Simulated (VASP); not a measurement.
All values below come from PBE GGA, VASP's PBE PAW potentials (set 64) (plane waves; VASP).

VASP input:

KPOINTS:
```
K-points
0
G
 5 5 5
0.5 0.5 0.5
```

INCAR:
```
LASPH = T   # aspherical one-centre terms
ISIF = 2
LREAL = F   # projection in real space or not
ENCUT = 400   # plane-wave cut-off (eV)
LWAVE = F
NELM = 100
EDIFF = 1E-6
PREC = Accurate
SYSTEM = Li2Se
LCHARG = F
GGA = PE   # PBE
ISMEAR = 0
LMAXMIX = 4   # l cut-off of mixed one-centre charges
ALGO = Normal   # blocked Davidson
SIGMA = 0.01
```

### POSCAR
```
Li2Se
1
    0.0000000000     2.9760450000     2.9760450000
    2.9760450000     0.0000000000     2.9760450000
    2.9760450000     2.9760450000     0.0000000000
Li Se
2 1
Direct
  0.7529440000   0.7489680000   0.7614550000
  0.2649550000   0.2598320000   0.2333230000
 -0.0178980000  -0.0088000000   0.0052220000
```

POTCAR, in this order: Li_sv Se (PBE.64 set). Program: vasp_std.

The resulting files:

### OSZICAR
```
       N       E                     dE             d eps       ncg     rms          rms(c)
DAV:   1     0.338736875352E+02    0.33874E+02   -0.50601E+03  5048   0.995E+02
DAV:   2    -0.536602683241E+01   -0.39240E+02   -0.37625E+02  6034   0.172E+02
DAV:   3    -0.111532992835E+02   -0.57873E+01   -0.57717E+01  9496   0.518E+01
DAV:   4    -0.113368695838E+02   -0.18357E+00   -0.18347E+00  6822   0.108E+01
DAV:   5    -0.113401028625E+02   -0.32333E-02   -0.32331E-02  7958   0.129E+00    0.291E+00
DAV:   6    -0.111438534048E+02    0.19625E+00   -0.34282E-01  5452   0.263E+00    0.181E+00
DAV:   7    -0.111302546722E+02    0.13599E-01   -0.16595E-01  6692   0.202E+00    0.766E-01
DAV:   8    -0.111383562404E+02   -0.81016E-02   -0.22109E-02  6118   0.107E+00    0.206E-01
DAV:   9    -0.111384129155E+02   -0.56675E-04   -0.12620E-03  7596   0.222E-01    0.975E-02
DAV:  10    -0.111387598184E+02   -0.34690E-03   -0.60173E-04  5508   0.161E-01    0.411E-02
DAV:  11    -0.111387634818E+02   -0.36633E-05   -0.38419E-05  7202   0.453E-02    0.661E-03
DAV:  12    -0.111387668842E+02   -0.34024E-05   -0.58598E-06  5618   0.170E-02    0.107E-03
DAV:  13    -0.111387669124E+02   -0.28226E-07   -0.20010E-07  5298   0.391E-03
   1 F= -.11138767E+02 E0= -.11138767E+02  d E =-.582410E-32
```

OUTCAR:
```
------------------------ aborting loop because EDIFF is reached ----------------------------------------
  FORCE on cell =-STRESS in cart. coord.  units (eV):
  Direction    XX          YY          ZZ          XY          YZ          ZX
  --------------------------------------------------------------------------------------
  Total       -0.1858202     -0.2028367     -0.2560535     -0.0880754      0.1670533      0.0933051
  in kB       -5.6474848     -6.1646546     -7.7820279     -2.6768064      5.0771160      2.8357469
  external PRESSURE =      -6.5313891 kB  Pullay stress =       0.0000000 kB
  volume of cell :       52.72
      direct lattice vectors                 reciprocal lattice vectors
     0.000000000  2.976045000  2.976045000    -0.168008212  0.168008212  0.168008212
     2.976045000  0.000000000  2.976045000     0.168008212 -0.168008212  0.168008212
     2.976045000  2.976045000  0.000000000     0.168008212  0.168008212 -0.168008212
 POSITION                                       TOTAL-FORCE (eV/Angst)
 -----------------------------------------------------------------------------------
      4.49509      4.50692      4.46976        -0.156429     -0.205244     -0.140088
      1.46765      1.48290      1.56179         0.083459     -0.045097     -0.325854
      2.96540      2.93832      5.87264         0.072970      0.250341      0.465942
 -----------------------------------------------------------------------------------
    total drift:                               -0.000009      0.000263     -0.000652
  FREE ENERGIE OF THE ION-ELECTRON SYSTEM (eV)
  ---------------------------------------------------
  free  energy   TOTEN  =       -11.1387669124 eV

  energy  without entropy=      -11.1387669124  energy(sigma->0) =      -11.13876691
```
(Selected blocks of OUTCAR.)

At this cut-off the stress carries a Pulay error, which pulls relaxed volumes low.

The structure comes from a computed database's Li2Se entry; how it stands against other phases isn't given here. The cell was not relaxed at this level, atoms are displaced from their ideal sites.
